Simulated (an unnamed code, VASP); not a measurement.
**PtS2 in two plane-wave programs**

Aim: how closely do two programs agree when they are given the same cell, functional and k mesh? The cell is taken from a series of runs on this material, whose earlier steps may have relaxed, scaled, displaced or heated it; both programs get it as it stands.

Method: plane waves, with VASP 6.6.1 beside it; PBEsol, in the unnamed code.

### 1. Set-up

The cell holds 3 atoms: 1 Pt and 2 S. Cell: a = 3.536 Å, b = 3.642 Å, c = 29.504 Å, α = 90.0°, β = 90.0°, γ = 119.0°. Vacuum lies along c.

Coordinates:

```xyz
3
Lattice="3.5358 0.0000 0.0000 -1.7679 3.1846 0.0000 0.0000 0.0000 29.5040" Properties=species:S:1:pos:R:3
Pt    0.0000    0.0000   10.0000
S     0.0000    2.1003   11.1767
S     1.7679    1.0843    8.8233
```

### 2. VASP: zone-centre phonons, PBEsol, pair 1

Second derivatives magnify differences that forces hide, and they need a tight electronic threshold.

Lines of VASP's logs that name or quote its potential files are left out.

INCAR reads:

```
SYSTEM = PtS2
PREC = Accurate
ENCUT = 500
EDIFF = 1E-08
NELM = 120
ISMEAR = 0
SIGMA = 0.01
LREAL = .FALSE.
ALGO = Normal
GGA = PS
NBANDS = 17
LASPH = .TRUE.
LORBIT = 11
LWAVE = .FALSE.
LCHARG = .FALSE.
ISIF = 2
IBRION = 8
GGA_COMPAT = .FALSE.
EFERMI = MIDGAP
NELMDL = -8
KPAR = 2
```

POSCAR reads:

```
PtS2
1.0
    3.5358486852      0.0000000000      0.0000000000
   -1.7679243426      3.1846201768      0.0000000000
    0.0000000000      0.0000000000     29.5040000000
Pt S
1 2
Direct
    0.0000000000      0.0000000000      0.3389370933
    0.3297614267      0.6595228535      0.3788203088
    0.6702385732      0.3404771465      0.2990538778
```

KPOINTS reads:

```
Automatic mesh
0
Gamma
9 9 1
0 0 0
```

The projector-augmented-wave data sets are Pt and S (PBE family, release 64).

The run is started by

```
$ mpirun -np 2 vasp_std
```

Numbers of over 12 decimals in the logs are rounded to 6 here.

What it wrote:

```text
[banner, memory and clock lines left out]
running    2 mpi-ranks, on    1 nodes
 distrk:  each k-point on    1 cores,    2 groups
 distr:  one band on    1 cores,    1 groups

 POSCAR found type information on POSCAR PtS
 POSCAR found :  2 types and       3 ions
|                                                                             |
|               ----> ADVICE to this user running VASP <----                  |
|                                                                             |
|     You enforced a specific xc type in the INCAR file but a different       |
|     [... a line on the potential file left out ...]
|     I HOPE YOU KNOW WHAT YOU ARE DOING!                                     |
|                                                                             |

 LDA part: xc-table for (Slater+PW92), standard interpolation
 POSCAR, INCAR and KPOINTS ok, starting setup
 FFT: planning ... GRIDC
 FFT: planning ... GRID_SOFT
 FFT: planning ... GRID
 WAVECAR not read
 entering main loop
       N       E                     dE             d eps       ncg     rms          rms(c)
DAV:   1     0.174859895844E+03    0.17486E+03   -0.67980E+03   850   0.879E+02
DAV:   2     0.295009462356E+01   -0.17191E+03   -0.16275E+03  1428   0.163E+02
DAV:   3    -0.179175118898E+02   -0.20868E+02   -0.20750E+02  1116   0.725E+01
DAV:   4    -0.182771010472E+02   -0.35959E+00   -0.35886E+00  1173   0.115E+01
DAV:   5    -0.182847462918E+02   -0.76452E-02   -0.76428E-02  1230   0.160E+00
DAV:   6    -0.182850363898E+02   -0.29010E-03   -0.29009E-03  1281   0.289E-01
DAV:   7    -0.182850449511E+02   -0.85613E-05   -0.85613E-05  1271   0.424E-02
DAV:   8    -0.182850454554E+02   -0.50435E-06   -0.50432E-06  1328   0.915E-03    0.175E+01
DAV:   9    -0.171607089897E+02    0.11243E+01   -0.77560E+00  1018   0.255E+01    0.111E+01
DAV:  10    -0.169677472244E+02    0.19296E+00   -0.20981E+00   944   0.144E+01    0.436E+00
DAV:  11    -0.168947518206E+02    0.72995E-01   -0.17214E-01  1069   0.399E+00    0.973E-01
DAV:  12    -0.168887424159E+02    0.60094E-02   -0.33612E-02  1151   0.157E+00    0.277E-01
DAV:  13    -0.168889552851E+02   -0.21287E-03   -0.20898E-03  1161   0.324E-01    0.305E-01
DAV:  14    -0.168889573789E+02   -0.20938E-05   -0.19546E-05  1377   0.292E-02    0.308E-01
[...]
DAV:  27    -0.168891717274E+02   -0.41936E-06   -0.33762E-08   964   0.947E-04    0.489E-04
DAV:  28    -0.168891719264E+02   -0.19899E-06   -0.15434E-08   981   0.706E-04    0.143E-03
DAV:  29    -0.168891721554E+02   -0.22901E-06   -0.90308E-09   946   0.416E-04    0.447E-04
DAV:  30    -0.168891722188E+02   -0.63447E-07   -0.30554E-09  1067   0.289E-04    0.174E-04
DAV:  31    -0.168891722696E+02   -0.50748E-07   -0.32629E-10   911   0.139E-04    0.226E-04
DAV:  32    -0.168891723097E+02   -0.40123E-07   -0.18688E-10   903   0.714E-05    0.169E-04
DAV:  33    -0.168891723217E+02   -0.11962E-07   -0.12809E-10   954   0.832E-05    0.175E-05
DAV:  34    -0.168891723279E+02   -0.62437E-08    0.17959E-10   968   0.493E-05
   1 F= -.16889172E+02 E0= -.16889172E+02  d E =0.000000E+00
 Linear response reoptimize wavefunctions to high precision
DAV:   1    -0.168891723334E+02   -0.55084E-08    0.19925E-10   955   0.228E-05
DAV:   2    -0.168891723335E+02   -0.59117E-10    0.23693E-10   905   0.507E-06
 Linear response DOF=           6
 Linear response progress:
  Degree of freedom:   1/  6
       N       E                     dE             d eps       ncg     rms          rms(c)
RMM:   1    -0.251988337383E+00   -0.25199E+00   -0.25053E-01  1560   0.337E+00
RMM:   2    -0.242997191063E+00    0.89911E-02   -0.86484E-03  1328   0.569E-01    0.241E-01
RMM:   3    -0.242637805790E+00    0.35939E-03   -0.61730E-04  1315   0.150E-01    0.146E-01
[...]
RMM:   6    -0.243129111487E+00   -0.21761E-04   -0.39077E-06  1466   0.130E-02    0.183E-03
RMM:   7    -0.243116134060E+00    0.12977E-04   -0.93615E-07  1482   0.545E-03    0.116E-03
RMM:   8    -0.243106438415E+00    0.96956E-05   -0.12172E-07  1483   0.190E-03    0.177E-04
RMM:   9    -0.243104927839E+00    0.15106E-05   -0.15588E-08  1534   0.533E-04    0.109E-04
RMM:  10    -0.243105019670E+00   -0.91832E-07   -0.27505E-08  1514   0.211E-04    0.450E-05
RMM:  11    -0.243105239270E+00   -0.21960E-06    0.62707E-08  1585   0.833E-05    0.295E-05
RMM:  12    -0.243105517791E+00   -0.27852E-06   -0.25115E-08  1523   0.899E-05    0.389E-06
RMM:  13    -0.243105589339E+00   -0.71548E-07   -0.11028E-07  1639   0.581E-05    0.311E-06
RMM:  14    -0.243105565533E+00    0.23806E-07   -0.75427E-08  1544   0.482E-05    0.158E-06
RMM:  15    -0.243105561330E+00    0.42024E-08   -0.65508E-08  1565   0.479E-05    0.203E-07
 first order change of Fermi-energy   0.61488E-03
 force on displaced ion       1 direction 1 : -17.183   0.000   0.000
 Linear response progress:
  Degree of freedom:   2/  6
       N       E                     dE             d eps       ncg     rms          rms(c)
RMM:   1    -0.252682815257E+00   -0.25268E+00   -0.25093E-01  1589   0.336E+00
RMM:   2    -0.243492725526E+00    0.91901E-02   -0.85436E-03  1329   0.568E-01    0.241E-01
RMM:   3    -0.243127075839E+00    0.36565E-03   -0.59909E-04  1340   0.147E-01    0.147E-01
RMM:   4    -0.243595097338E+00   -0.46802E-03   -0.96713E-04  1403   0.168E-01    0.272E-02
[...]
RMM:   8    -0.287388162529E+00    0.24327E-04   -0.42774E-07  1534   0.376E-03    0.490E-04
RMM:   9    -0.287387302973E+00    0.85956E-06   -0.47252E-08  1521   0.963E-04    0.217E-04
RMM:  10    -0.287387900992E+00   -0.59802E-06    0.90935E-09  1543   0.377E-04    0.126E-04
RMM:  11    -0.287387801243E+00    0.99749E-07    0.11201E-07  1526   0.412E-04    0.120E-04
RMM:  12    -0.287387633650E+00    0.16759E-06    0.27081E-07  1595   0.298E-04    0.723E-05
RMM:  13    -0.287387657969E+00   -0.24319E-07   -0.51654E-07  1622   0.181E-04    0.273E-05
RMM:  14    -0.287387537290E+00    0.12068E-06   -0.67317E-08  1616   0.132E-04    0.256E-05
RMM:  15    -0.287387476559E+00    0.60731E-07    0.68438E-08  1645   0.106E-04    0.174E-05
RMM:  16    -0.287387577656E+00   -0.10110E-06    0.35497E-08  1665   0.882E-05    0.786E-06
RMM:  17    -0.287387583427E+00   -0.57711E-08   -0.43704E-08  1683   0.829E-05    0.804E-06
 first order change of Fermi-energy   0.27220E-03
 force on displaced ion       1 direction 3 :   0.000   0.298 -18.681
 Linear response progress:
  Degree of freedom:   4/  6
       N       E                     dE             d eps       ncg     rms          rms(c)
RMM:   1    -0.988987759574E-01   -0.98899E-01    0.18837E-02  3384   0.205E+00
RMM:   2    -0.969915216915E-01    0.19073E-02   -0.27902E-03  2302   0.329E-01    0.156E-01
RMM:   3    -0.970508171523E-01   -0.59295E-04   -0.11503E-04  2272   0.684E-02    0.846E-02
RMM:   4    -0.971917360221E-01   -0.14092E-03   -0.42794E-05  2422   0.377E-02    0.109E-02
RMM:   5    -0.971729718810E-01    0.18764E-04   -0.20401E-06  2498   0.819E-03    0.421E-03
RMM:   6    -0.971547481799E-01    0.18224E-04   -0.46925E-07  2522   0.313E-03    0.110E-03
RMM:   7    -0.971608116175E-01   -0.60634E-05   -0.16056E-07  2486   0.111E-03    0.258E-04
RMM:   8    -0.971611968407E-01   -0.38522E-06   -0.12353E-07  2550   0.360E-04    0.837E-05
RMM:   9    -0.971611225480E-01    0.74293E-07   -0.12067E-07  2535   0.167E-04    0.431E-05
RMM:  10    -0.971610715241E-01    0.51024E-07   -0.24025E-07  2490   0.157E-04    0.864E-06
RMM:  11    -0.971611499514E-01   -0.78427E-07   -0.29567E-07  2679   0.993E-05    0.541E-06
RMM:  12    -0.971611705705E-01   -0.20619E-07   -0.23138E-07  2491   0.929E-05    0.203E-06
RMM:  13    -0.971611810972E-01   -0.10527E-07   -0.27784E-07  2595   0.891E-05    0.722E-07
RMM:  14    -0.971611814862E-01   -0.38898E-09   -0.28875E-07  2328   0.871E-05    0.487E-07
RMM:  15    -0.971611809278E-01    0.55834E-09   -0.30386E-07  2283   0.870E-05    0.128E-07
RMM:  16    -0.971611806932E-01    0.23459E-09   -0.29811E-07  2189   0.869E-05    0.937E-08
 first order change of Fermi-energy  -0.50211E-03
 force on displaced ion       2 direction 1 :  -9.582   0.001  -0.001
 Linear response progress:
  Degree of freedom:   5/  6
       N       E                     dE             d eps       ncg     rms          rms(c)
RMM:   1    -0.100100997023E+00   -0.10010E+00    0.18913E-02  2067   0.205E+00
RMM:   2    -0.979137119927E-01    0.21873E-02   -0.28201E-03  1417   0.334E-01    0.159E-01
RMM:   3    -0.979743415221E-01   -0.60630E-04   -0.11816E-04  1406   0.702E-02    0.862E-02
RMM:   4    -0.981233102140E-01   -0.14897E-03   -0.50171E-05  1469   0.404E-02    0.119E-02
RMM:   5    -0.981063512674E-01    0.16959E-04   -0.36238E-06  1548   0.106E-02    0.565E-03
RMM:   6    -0.980861775184E-01    0.20174E-04   -0.12882E-06  1520   0.498E-03    0.205E-03
RMM:   7    -0.980826945361E-01    0.34830E-05   -0.20194E-08  1553   0.140E-03    0.728E-04
RMM:   8    -0.980882706248E-01   -0.55761E-05    0.24386E-08  1520   0.901E-04    0.151E-04
RMM:   9    -0.980881342776E-01    0.13635E-06    0.55726E-08  1566   0.240E-04    0.721E-05
RMM:  10    -0.980879580524E-01    0.17623E-06    0.98966E-08  1521   0.136E-04    0.176E-05
RMM:  11    -0.980880728516E-01   -0.11480E-06    0.10716E-07  1601   0.800E-05    0.904E-06
RMM:  12    -0.980881055694E-01   -0.32718E-07    0.72835E-08  1617   0.576E-05    0.644E-06
RMM:  13    -0.980881379117E-01   -0.32342E-07    0.16309E-07  1584   0.659E-05    0.238E-06
RMM:  14    -0.980881376456E-01    0.26609E-09    0.13195E-07  1611   0.541E-05    0.193E-06
RMM:  15    -0.980881329434E-01    0.47022E-08    0.91538E-08  1597   0.560E-05    0.772E-07
 first order change of Fermi-energy  -0.35048E+00
 force on displaced ion       2 direction 2 :  -0.000  -8.812   0.153
 Linear response progress:
  Degree of freedom:   6/  6
       N       E                     dE             d eps       ncg     rms          rms(c)
RMM:   1    -0.143233450651E+00   -0.14323E+00   -0.29534E-03  2019   0.197E+00
RMM:   2    -0.140148151341E+00    0.30853E-02   -0.26764E-03  1410   0.330E-01    0.239E-01
RMM:   3    -0.139913286832E+00    0.23486E-03   -0.28030E-04  1448   0.874E-02    0.146E-01
RMM:   4    -0.139833448373E+00    0.79838E-04   -0.10861E-04  1512   0.637E-02    0.275E-02
RMM:   5    -0.139867739367E+00   -0.34291E-04   -0.35624E-05  1529   0.347E-02    0.126E-02
RMM:   6    -0.139883782066E+00   -0.16043E-04   -0.17175E-06  1531   0.770E-03    0.467E-03
RMM:   7    -0.139896019560E+00   -0.12237E-04   -0.56342E-07  1535   0.365E-03    0.103E-03
RMM:   8    -0.139893974055E+00    0.20455E-05   -0.29077E-08  1538   0.110E-03    0.563E-04
RMM:   9    -0.139894370081E+00   -0.39603E-06   -0.15902E-08  1534   0.760E-04    0.249E-04
RMM:  10    -0.139896390661E+00   -0.20206E-05    0.18388E-07  1523   0.307E-04    0.149E-04
RMM:  11    -0.139900288600E+00   -0.38979E-05   -0.10629E-07  1558   0.553E-04    0.887E-05
RMM:  12    -0.139900660683E+00   -0.37208E-06    0.15390E-07  1628   0.232E-04    0.560E-05
RMM:  13    -0.139901624870E+00   -0.96419E-06   -0.32468E-07  1609   0.287E-04    0.296E-05
RMM:  14    -0.139901818254E+00   -0.19338E-06   -0.48046E-07  1686   0.214E-04    0.253E-05
RMM:  15    -0.139901891764E+00   -0.73510E-07    0.27723E-07  1668   0.141E-04    0.102E-05
RMM:  16    -0.139901912983E+00   -0.21219E-07    0.21181E-07  1693   0.133E-04    0.531E-06
RMM:  17    -0.139901923757E+00   -0.10775E-07    0.44329E-08  1679   0.111E-04    0.272E-06
RMM:  18    -0.139901949732E+00   -0.25974E-07    0.32336E-08  1693   0.113E-04    0.175E-06
RMM:  19    -0.139901952863E+00   -0.31312E-08    0.11439E-07  1597   0.934E-05    0.938E-07
RMM:  20    -0.139901957343E+00   -0.44806E-08    0.73611E-08  1584   0.932E-05    0.608E-07
 first order change of Fermi-energy  -0.70161E+00
 force on displaced ion       2 direction 3 :  -0.000   0.153 -10.933
 Linear response finished
```

From OUTCAR (step 2):

```text
ion  position               nearest neighbor table
   1  0.000  0.000  0.339-   3 2.38   2 2.38   3 2.38   2 2.38   3 2.41   2 2.41
   2  0.330  0.660  0.379-   1 2.38   1 2.38   1 2.41
   3  0.670  0.340  0.299-   1 2.38   1 2.38   1 2.41

  LATTYP: Found a base centered orthorhombic cell.
 ALAT       =     3.5358486852
 B/A-ratio  =     1.8013328399
 C/A-ratio  =     8.3442484752

 Subroutine GETGRP returns: Found  4 space group operations
 (whereof  2 operations were pure point group operations)

The static configuration has the point symmetry C_1h.
 The point group associated with its full space group is C_2h.

 Found     25 irreducible k-points:

   k-points           NKPTS =     25   k-points in BZ     NKDIM =     25   number of bands    NBANDS=     17

   dimension x,y,z NGX =    28 NGY =   28 NGZ =  216
   dimension x,y,z NGXF=    56 NGYF=   56 NGZF=  432

   ENCUT  =  500.0 eV  36.75 Ry    6.06 a.u.   6.45  6.64 53.79*2*pi/ulx,y,z

   NELECT =      22.0000    total number of electrons

 k-points in reciprocal lattice and weights: Automatic mesh
   0.00000000  0.00000000  0.00000000       0.012
   0.11111111 -0.00000000  0.00000000       0.049
   0.22222222 -0.00000000  0.00000000       0.049
   0.33333333  0.00000000  0.00000000       0.049
   0.44444444 -0.00000000  0.00000000       0.049
   0.00000000  0.11111111  0.00000000       0.025
   0.11111111  0.11111111  0.00000000       0.049
   0.22222222  0.11111111  0.00000000       0.049
   0.33333333  0.11111111  0.00000000       0.049
[...]
0.00000000  0.44444444  0.00000000       0.025
   0.11111111  0.44444444  0.00000000       0.025

 average (electrostatic) potential at core
       1 -78.3260       2 -95.5468       3 -95.5468

  Total       -0.7452435     -2.5695848     -0.0735330      0.0000000      0.0021843      0.0000000
  in kB       -3.5939873    -12.3919978     -0.3546179      0.0000000      0.0105338      0.0000000
  external PRESSURE =      -5.4468677 kB  Pullay stress =       0.0000000 kB

  energy-cutoff  :      500.00
  volume of cell :      332.22
      direct lattice vectors                 reciprocal lattice vectors
     3.535848685  0.000000000  0.000000000     0.282817532  0.157004595  0.000000000
    -1.767924343  3.184620177  0.000000000     0.000000000  0.314009189  0.000000000
     0.000000000  0.000000000 29.504000000     0.000000000  0.000000000  0.033893709

 POSITION                                       TOTAL-FORCE (eV/Angst)
 -----------------------------------------------------------------------------------
      0.00000      0.00000     10.00000         0.000000      0.000000      0.000000
     -0.00000      2.10033     11.17671         0.000000      0.000902     -0.019058
      1.76792      1.08429      8.82329         0.000000     -0.000902      0.019058
 -----------------------------------------------------------------------------------
    total drift:                                0.000000      0.000000      0.000002

 Eigenvectors and eigenvalues of the dynamical matrix
 ----------------------------------------------------

   1 f  =    9.774717 THz    61.416360 2PiTHz  326.049471 cm-1    40.424964 meV
             X         Y         Z           dx          dy          dz
      0.000000  0.000000 10.000000    -0.000000    0.000000   -0.000000
     -0.000000  2.100330 11.176714     0.000000    0.041767   -0.705872
      1.767924  1.084290  8.823286     0.000000   -0.041767    0.705872

   2 f  =    9.732851 THz    61.153305 2PiTHz  324.652957 cm-1    40.251819 meV
             X         Y         Z           dx          dy          dz
      0.000000  0.000000 10.000000    -0.000000   -0.046527    0.495255
     -0.000000  2.100330 11.176714     0.000000    0.057284   -0.610735
      1.767924  1.084290  8.823286     0.000000    0.057284   -0.610735

   3 f  =    9.328940 THz    58.615461 2PiTHz  311.179958 cm-1    38.581380 meV
             X         Y         Z           dx          dy          dz
      0.000000  0.000000 10.000000     0.497354   -0.000000    0.000000
     -0.000000  2.100330 11.176714    -0.613449   -0.000000   -0.000000
      1.767924  1.084290  8.823286    -0.613449    0.000000    0.000000

   4 f  =    8.975601 THz    56.395365 2PiTHz  299.393829 cm-1    37.120087 meV
             X         Y         Z           dx          dy          dz
      0.000000  0.000000 10.000000    -0.000000   -0.000000   -0.000000
     -0.000000  2.100330 11.176714     0.707107    0.000000   -0.000000
      1.767924  1.084290  8.823286    -0.707107    0.000000    0.000000

   5 f  =    8.876139 THz    55.770426 2PiTHz  296.076125 cm-1    36.708745 meV
             X         Y         Z           dx          dy          dz
      0.000000  0.000000 10.000000     0.000000    0.495249    0.046397
     -0.000000  2.100330 11.176714     0.000000   -0.610738   -0.057337
      1.767924  1.084290  8.823286    -0.000000   -0.610738   -0.057337

   6 f  =    8.652031 THz    54.362312 2PiTHz  288.600680 cm-1    35.781908 meV
             X         Y         Z           dx          dy          dz
      0.000000  0.000000 10.000000    -0.000000    0.000000   -0.000000
     -0.000000  2.100330 11.176714    -0.000000   -0.705872   -0.041767
      1.767924  1.084290  8.823286     0.000000    0.705872    0.041767

   7 f/i=    0.000448 THz     0.002814 2PiTHz    0.014941 cm-1     0.001852 meV
             X         Y         Z           dx          dy          dz
      0.000000  0.000000 10.000000     0.000000    0.679495    0.539366
     -0.000000  2.100330 11.176714     0.000000    0.275463    0.218645
      1.767924  1.084290  8.823286     0.000000    0.275463    0.218645

   8 f/i=    0.000544 THz     0.003420 2PiTHz    0.018156 cm-1     0.002251 meV
             X         Y         Z           dx          dy          dz
      0.000000  0.000000 10.000000     0.867548   -0.000000   -0.000000
     -0.000000  2.100330 11.176714     0.351682   -0.000000   -0.000000
      1.767924  1.084290  8.823286     0.351682   -0.000000   -0.000000

   9 f/i=    0.000944 THz     0.005931 2PiTHz    0.031484 cm-1     0.003904 meV
             X         Y         Z           dx          dy          dz
      0.000000  0.000000 10.000000    -0.000000    0.539306   -0.679451
     -0.000000  2.100330 11.176714    -0.000000    0.218720   -0.275517
      1.767924  1.084290  8.823286    -0.000000    0.218720   -0.275517

 ELASTIC MODULI CONTR FROM IONIC RELAXATION (kBar)
 Direction    XX          YY          ZZ          XY          YZ          ZX
 --------------------------------------------------------------------------------
 XX        -172.1818    -96.8401   -148.6324     -0.0000     76.5161      0.0000
 YY         -96.8401   -138.8755   -140.7599      0.0000    -51.4567     -0.0000
 ZZ        -148.6324   -140.7599   -167.0174      0.0000      2.0585     -0.0000
 XY          -0.0000      0.0000      0.0000    -39.1522      0.0000     71.2705
 YZ          76.5161    -51.4567      2.0585      0.0000   -139.7808     -0.0000
 ZX           0.0000     -0.0000     -0.0000     71.2705     -0.0000   -129.7367
 --------------------------------------------------------------------------------
```

[end of part 1 of 3]

[Lines on the potential files, build, host, timing and source positions are cut from VASP's logs without a mark.]

[Logs are printed without paths, hosts, clocks, repeated set-up lines and the standing remarks that a program may print on its own settings, such as how far it seeks lower states.]

[Hosts, paths, dates, database ids (printed as entryN), source tags and the programs' standing remarks are cut or masked in the printed files.]

[VASP runs that did not converge can be left out without a line of their own.]
